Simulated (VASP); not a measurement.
These are PBEsol GGA, VASP's PBE PAW potentials (set 64) (plane waves; VASP 6.6.1) values and carry that method's errors. For the alloy's cell: Numerical set-up: 400 eV cut-off, 10×10×3 Γ-centred mesh, tetrahedra with Blöchl corrections, potentials Hg Se S.

| end member | E (eV/atom) | V (Å³/atom) | gap (eV) |
|---|---|---|---|
| HgS (zinc blende) | -2.6392 | 25.52 | 0.00 |
| HgSe (zinc blende) | -2.4052 | 28.98 | 0.00 |

An ordered cell with a fraction 0.75 of the second end member relaxes to

```cif
data_Hg4SSe3
_chemical_formula_sum 'Hg4 Se3 S1'
_space_group_name_H-M_alt 'P 1'
_space_group_IT_number 1
_cell_length_a 4.29686
_cell_length_b 4.29686
_cell_length_c 17.20735
_cell_angle_alpha 60.038
_cell_angle_beta 60.038
_cell_angle_gamma 60.000
loop_
_space_group_symop_operation_xyz
  'x, y, z'
loop_
_atom_site_label
_atom_site_type_symbol
_atom_site_fract_x
_atom_site_fract_y
_atom_site_fract_z
_atom_site_occupancy
Hg1 Hg 0.01021 0.01021 0.99234 1
Hg2 Hg 0.00361 0.00361 0.24730 1
Hg3 Hg 0.99742 0.99742 0.50193 1
Hg4 Hg 0.98982 0.98982 0.75763 1
Se1 Se 0.25500 0.25500 0.05875 1
Se2 Se 0.24891 0.24891 0.31331 1
Se3 Se 0.24305 0.24305 0.56771 1
S1 S 0.25198 0.25198 0.81102 1
```

Unless said otherwise, spin-orbit coupling is left out, though it shifts the bands of the heavy elements here.

**Question.** Estimate the mixing energy, the deviation from a linear volume and the gap.

**Answer.** Its energy is -2.4583 eV/atom, so the mixing energy is 5 meV/atom. The volume of 28.10 Å³/atom lies -0.1 % from the linear mean. The cell is without a gap at this level.
